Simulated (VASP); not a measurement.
All values below come from PBE GGA with D3 dispersion (Becke-Johnson damping), VASP's PBE PAW potentials (set 64) (plane waves; VASP).

The input files of a VASP run:

KPOINTS:
```
Automatic mesh
0
Gamma
6 6 1
0 0 0
```

File POSCAR:
```
C on Au
1.0
  4.9200000000   0.0000000000   0.0000000000
 -2.4600000000   4.2608450000   0.0000000000
  0.0000000000   0.0000000000  24.9667670000
Au C
12 8
Direct
  0.0000000000   0.0000000000   0.2826430958
  0.3333330000   0.0000097832   0.3849613003
  0.3333330000   0.3319416849   0.4839004774
  0.0000000000   0.0000000000   0.5851328615
  0.3333330000   0.6666670000   0.2827416318
  0.6666767832   0.6666670000   0.3849613003
  0.6680583151   0.0013913151   0.4839004774
  0.3333330000   0.6666670000   0.5823708292
  0.6666670000   0.3333330000   0.2826430958
  0.9999902168   0.3333232168   0.3849613003
  0.9986086849   0.6666670000   0.4839004774
  0.6666670000   0.3333330000   0.5851328615
  0.6666670000   0.3333330000   0.7112956165
  0.5000866105   0.5000567284   0.7116728430
  0.6666968821   0.8332762716   0.7116728430
  0.4999432716   0.0000298821   0.7116728430
  0.1665803895   0.3333031179   0.7116728430
  0.9999701179   0.4999133895   0.7116728430
  0.1667237284   0.8334196105   0.7116728430
  0.0000000000   0.0000000000   0.7112956165
```

### INCAR
```
ALGO = Normal
DIPOL = 0.5 0.5 0.5
EDIFF = 1E-5
EDIFFG = -0.03
ENCUT = 450
GGA = PE
IBRION = 2
IDIPOL = 3
ISIF = 2
ISMEAR = 1
IVDW = 12
LASPH = .TRUE.
LCHARG = .FALSE.
LDIPOL = .TRUE.
LMAXMIX = 6
LREAL = Auto
LWAVE = .TRUE.
NELM = 100
NELMIN = 4
NSW = 120
PREC = Normal
SIGMA = 0.1
SYMPREC = 1E-4
SYSTEM = C on Au
```

POTCAR, in this order: Au C (PBE.64 set). Program: vasp_std.

The run wrote:

**OSZICAR**
```
...
DAV:   7    -0.110609694840E+03    0.10846E-05   -0.30666E-05  1214   0.196E-02
  33 F= -.11814040E+03 E0= -.11813865E+03  d E =-.497157E-02
       N       E                     dE             d eps       ncg     rms          rms(c)
DAV:   1    -0.110616241143E+03   -0.65452E-02   -0.17751E+01  1372   0.122E+01    0.491E-01
DAV:   2    -0.110632003136E+03   -0.15762E-01   -0.20899E-01  1374   0.161E+00    0.384E-01
DAV:   3    -0.110635106625E+03   -0.31035E-02   -0.26374E-02  1564   0.975E-01    0.339E-01
DAV:   4    -0.110633160497E+03    0.19461E-02   -0.36952E-02  1558   0.135E+00    0.300E-01
DAV:   5    -0.110629776397E+03    0.33841E-02   -0.70021E-03  1484   0.535E-01    0.719E-02
DAV:   6    -0.110629793492E+03   -0.17095E-04   -0.15007E-03  1506   0.155E-01    0.344E-02
DAV:   7    -0.110629808198E+03   -0.14706E-04   -0.16525E-04  1520   0.422E-02    0.287E-02
DAV:   8    -0.110629794110E+03    0.14088E-04   -0.20255E-05  1152   0.175E-02    0.181E-02
DAV:   9    -0.110629786902E+03    0.72078E-05   -0.25865E-05  1068   0.308E-02
  34 F= -.11814331E+03 E0= -.11814151E+03  d E =-.787638E-02
       N       E                     dE             d eps       ncg     rms          rms(c)
DAV:   1    -0.110609867309E+03    0.19927E-01   -0.71027E+01  1372   0.244E+01    0.110E+00
DAV:   2    -0.110675883055E+03   -0.66016E-01   -0.85775E-01  1392   0.327E+00    0.797E-01
DAV:   3    -0.110694845557E+03   -0.18963E-01   -0.16822E-01  1608   0.255E+00    0.733E-01
DAV:   4    -0.110669510622E+03    0.25335E-01   -0.17130E-01  1530   0.277E+00    0.490E-01
DAV:   5    -0.110665872791E+03    0.36378E-02   -0.14897E-02  1530   0.615E-01    0.183E-01
DAV:   6    -0.110665561084E+03    0.31171E-03   -0.54444E-03  1538   0.423E-01    0.789E-02
DAV:   7    -0.110665456037E+03    0.10505E-03   -0.13787E-03  1506   0.192E-01    0.698E-02
DAV:   8    -0.110665338269E+03    0.11777E-03   -0.15721E-04  1476   0.676E-02    0.453E-02
DAV:   9    -0.110665319348E+03    0.18922E-04   -0.59107E-05  1256   0.284E-02    0.212E-02
DAV:  10    -0.110665314486E+03    0.48618E-05   -0.40363E-05  1062   0.384E-02
  35 F= -.11814459E+03 E0= -.11814277E+03  d E =-.915793E-02
       N       E                     dE             d eps       ncg     rms          rms(c)
DAV:   1    -0.110646373977E+03    0.18945E-01   -0.93229E+00  1372   0.883E+00    0.348E-01
DAV:   2    -0.110654865541E+03   -0.84916E-02   -0.11039E-01  1388   0.120E+00    0.290E-01
DAV:   3    -0.110658252675E+03   -0.33871E-02   -0.23085E-02  1600   0.963E-01    0.316E-01
DAV:   4    -0.110654020852E+03    0.42318E-02   -0.16613E-02  1546   0.895E-01    0.173E-01
DAV:   5    -0.110653404404E+03    0.61645E-03   -0.24765E-03  1500   0.215E-01    0.474E-02
DAV:   6    -0.110653414995E+03   -0.10591E-04   -0.49557E-04  1532   0.107E-01    0.256E-02
DAV:   7    -0.110653408999E+03    0.59961E-05   -0.57107E-05  1430   0.307E-02
  36 F= -.11814507E+03 E0= -.11814325E+03  d E =-.963982E-02
       N       E                     dE             d eps       ncg     rms          rms(c)
DAV:   1    -0.110657367839E+03   -0.39528E-02   -0.15645E+00  1372   0.361E+00    0.139E-01
DAV:   2    -0.110658801592E+03   -0.14338E-02   -0.18513E-02  1414   0.501E-01    0.125E-01
DAV:   3    -0.110659213506E+03   -0.41191E-03   -0.41031E-03  1594   0.406E-01    0.128E-01
DAV:   4    -0.110658524087E+03    0.68942E-03   -0.22878E-03  1562   0.335E-01    0.643E-02
DAV:   5    -0.110658490459E+03    0.33628E-04   -0.43368E-04  1484   0.765E-02    0.191E-02
DAV:   6    -0.110658490466E+03   -0.73669E-08   -0.64951E-05  1308   0.404E-02
  37 F= -.11814507E+03 E0= -.11814324E+03  d E =-.964183E-02
       N       E                     dE             d eps       ncg     rms          rms(c)
DAV:   1    -0.110655580795E+03    0.29097E-02   -0.42735E-01  1372   0.189E+00    0.720E-02
DAV:   2    -0.110655946212E+03   -0.36542E-03   -0.49628E-03  1422   0.252E-01    0.613E-02
DAV:   3    -0.110656083068E+03   -0.13686E-03   -0.94414E-04  1600   0.193E-01    0.660E-02
DAV:   4    -0.110655904437E+03    0.17863E-03   -0.73555E-04  1458   0.189E-01    0.363E-02
DAV:   5    -0.110655881643E+03    0.22793E-04   -0.11511E-04  1504   0.456E-02    0.100E-02
DAV:   6    -0.110655881091E+03    0.55244E-06   -0.22438E-05  1110   0.237E-02
  38 F= -.11814512E+03 E0= -.11814330E+03  d E =-.968603E-02
       N       E                     dE             d eps       ncg     rms          rms(c)
DAV:   1    -0.110654470315E+03    0.14113E-02   -0.18372E-01  1372   0.123E+00    0.524E-02
DAV:   2    -0.110654668948E+03   -0.19863E-03   -0.23366E-03  1452   0.186E-01    0.501E-02
DAV:   3    -0.110654700702E+03   -0.31754E-04   -0.54707E-04  1560   0.149E-01    0.429E-02
DAV:   4    -0.110654634295E+03    0.66407E-04   -0.29021E-04  1266   0.122E-01    0.284E-02
DAV:   5    -0.110654618227E+03    0.16068E-04   -0.71298E-05  1472   0.357E-02    0.788E-03
DAV:   6    -0.110654618092E+03    0.13531E-06   -0.12653E-05   918   0.168E-02
  39 F= -.11814568E+03 E0= -.11814387E+03  d E =-.567643E-03
       N       E                     dE             d eps       ncg     rms          rms(c)
DAV:   1    -0.110652181749E+03    0.24365E-02   -0.33876E-01  1372   0.167E+00    0.707E-02
DAV:   2    -0.110652534673E+03   -0.35292E-03   -0.42563E-03  1450   0.247E-01    0.653E-02
DAV:   3    -0.110652619515E+03   -0.84842E-04   -0.98249E-04  1586   0.200E-01    0.594E-02
DAV:   4    -0.110652482676E+03    0.13684E-03   -0.59712E-04  1458   0.174E-01    0.384E-02
DAV:   5    -0.110652451977E+03    0.30698E-04   -0.12783E-04  1520   0.488E-02    0.105E-02
DAV:   6    -0.110652451792E+03    0.18533E-06   -0.23843E-05  1102   0.232E-02
  40 F= -.11814600E+03 E0= -.11814419E+03  d E =-.888208E-03
       N       E                     dE             d eps       ncg     rms          rms(c)
DAV:   1    -0.110651137798E+03    0.13142E-02   -0.17878E-01  1372   0.119E+00    0.524E-02
DAV:   2    -0.110651346666E+03   -0.20887E-03   -0.21391E-03  1466   0.192E-01    0.533E-02
DAV:   3    -0.110651351277E+03   -0.46105E-05   -0.53495E-04  1522   0.147E-01    0.373E-02
DAV:   4    -0.110651312788E+03    0.38489E-04   -0.26607E-04  1154   0.116E-01    0.315E-02
DAV:   5    -0.110651289824E+03    0.22964E-04   -0.77982E-05  1480   0.399E-02    0.833E-03
DAV:   6    -0.110651289805E+03    0.18452E-07   -0.12337E-05   850   0.175E-02
  41 F= -.11814658E+03 E0= -.11814477E+03  d E =-.576637E-03
       N       E                     dE             d eps       ncg     rms          rms(c)
DAV:   1    -0.110646826094E+03    0.44637E-02   -0.10349E+00  1372   0.287E+00    0.125E-01
DAV:   2    -0.110648096242E+03   -0.12701E-02   -0.12539E-02  1466   0.476E-01    0.134E-01
DAV:   3    -0.110647967224E+03    0.12902E-03   -0.31732E-03  1498   0.356E-01    0.855E-02
DAV:   4    -0.110647800874E+03    0.16635E-03   -0.12270E-03  1458   0.250E-01    0.727E-02
DAV:   5    -0.110647689763E+03    0.11111E-03   -0.42128E-04  1544   0.904E-02    0.197E-02
DAV:   6    -0.110647689874E+03   -0.11080E-06   -0.71823E-05  1354   0.410E-02
  42 F= -.11814717E+03 E0= -.11814538E+03  d E =-.116055E-02
       N       E                     dE             d eps       ncg     rms          rms(c)
DAV:   1    -0.110646267763E+03    0.14220E-02   -0.14667E-01  1372   0.106E+00    0.513E-02
DAV:   2    -0.110646442710E+03   -0.17495E-03   -0.17567E-03  1460   0.175E-01    0.502E-02
DAV:   3    -0.110646460738E+03   -0.18028E-04   -0.47403E-04  1506   0.139E-01    0.346E-02
DAV:   4    -0.110646426052E+03    0.34686E-04   -0.30140E-04  1208   0.122E-01    0.328E-02
DAV:   5    -0.110646396940E+03    0.29111E-04   -0.71566E-05  1440   0.432E-02    0.796E-03
DAV:   6    -0.110646397034E+03   -0.93933E-07   -0.12702E-05   896   0.181E-02
  43 F= -.11814736E+03 E0= -.11814557E+03  d E =-.191583E-03
```

**OUTCAR**
```
------------------------ aborting loop because EDIFF is reached ----------------------------------------
 Edisp (eV)   -7.50096
  FORCE on cell =-STRESS in cart. coord.  units (eV):
  Direction    XX          YY          ZZ          XY          YZ          ZX
  --------------------------------------------------------------------------------------
  Total      -1.91313    -1.91313    -0.21726     0.00000     0.00000     0.00000
  in kB      -5.85640    -5.85640    -0.66507     0.00000     0.00000     0.00000
  external pressure =       -4.13 kB  Pullay stress =        0.00 kB
  volume of cell :      523.39
      direct lattice vectors                 reciprocal lattice vectors
     4.920000000  0.000000000  0.000000000     0.203252033  0.117347615  0.000000000
    -2.460000000  4.260845000  0.000000000     0.000000000  0.234695231  0.000000000
     0.000000000  0.000000000 24.966767000     0.000000000  0.000000000  0.040053244
 POSITION                                       TOTAL-FORCE (eV/Angst)
 -----------------------------------------------------------------------------------
     -0.00000      0.00000      7.04501         0.000000      0.000000      0.027606
      1.63974      0.00044      9.54828         0.000117     -0.000203     -0.017775
      0.82083      1.41884     11.99074        -0.000834      0.001445     -0.014592
      0.00000      0.00000     14.48782         0.000000     -0.000000     -0.012950
     -0.00000      2.84056      7.05307         0.000000      0.000000      0.004767
      1.64051      2.84056      9.54828        -0.000234      0.000000     -0.017775
      3.28083      0.00144     11.99074        -0.000834     -0.001445     -0.014592
     -0.00000      2.84056     14.46763         0.000000      0.000000      0.000174
      2.46000      1.42028      7.04501         0.000000      0.000000      0.027606
      4.09975      1.41984      9.54828         0.000117      0.000203     -0.017775
      3.27834      2.84056     11.99074         0.001668     -0.000000     -0.014592
      2.46000      1.42028     14.48782         0.000000      0.000000     -0.012950
      2.46000      1.42028     17.86435         0.000000      0.000000     -0.014752
      1.22967      2.13054     17.86710         0.000199      0.007087      0.015392
      1.22967      3.55058     17.86710         0.000199     -0.007087      0.015392
      0.00006      4.26050     17.86710        -0.006237     -0.003371      0.015392
      0.00006      1.42063     17.86710        -0.006237      0.003371      0.015392
     -1.22973      2.13065     17.86710         0.006038     -0.003716      0.015392
     -1.22973      3.55048     17.86710         0.006038      0.003716      0.015392
     -0.00000      0.00000     17.86435         0.000000      0.000000     -0.014752
 -----------------------------------------------------------------------------------
    total drift:                               -0.001863      0.001073      0.026645
  FREE ENERGIE OF THE ION-ELECTRON SYSTEM (eV)
  ---------------------------------------------------
  free  energy   TOTEN  =      -118.1473568463 eV

  energy  without entropy=     -118.1419966020  energy(sigma->0) =     -118.14557010

 reached required accuracy - stopping structural energy minimisation
```
(Selected blocks of OUTCAR.)

File CONTCAR:
```
C on Au
   1.00000000000000
     4.9199999999999999    0.0000000000000000    0.0000000000000000
    -2.4600000000000000    4.2608449999999998    0.0000000000000000
     0.0000000000000000    0.0000000000000000   24.9667670000000008
  Au              C
    12     8
Direct
     0.0000000000000000    0.0000000000000000    0.2821753724759231
     0.3333330000000032    0.0001034497644289    0.3824395284825632
     0.3333330000000032    0.3329954693771239    0.4802680283763546
     0.0000000000000000    0.0000000000000000    0.5802841086058390
     0.3333330000000032    0.6666669999999968    0.2824983373766843
     0.6667704497644327    0.6666669999999968    0.3824395284825632
     0.6670045306228763    0.0003375306228793    0.4802680283763546
     0.3333330000000032    0.6666669999999968    0.5794753628472888
     0.6666669999999968    0.3333330000000032    0.2821753724759231
     0.9998965502355709    0.3332295502355672    0.3824395284825632
     0.9996624693771203    0.6666669999999968    0.4802680283763546
     0.6666669999999968    0.3333330000000032    0.5802841086058390
     0.6666669999999968    0.3333330000000032    0.7155252147330572
     0.4999471529923161    0.5000283372075436    0.7156353728782741
     0.6665858157847694    0.8333046627924527    0.7156353728782741
     0.4999716627924566    0.9999188157847728    0.7156353728782741
     0.1667198470076806    0.3334141842152304    0.7156353728782741
     0.0000811842152271    0.5000528470076838    0.7156353728782741
     0.1666953372075473    0.8332801529923193    0.7156353728782741
     0.0000000000000000    0.0000000000000000    0.7155252147330572
```

At this cut-off the stress carries a Pulay error, which pulls relaxed volumes low.

The cell is a stack of two materials on one in-plane lattice.
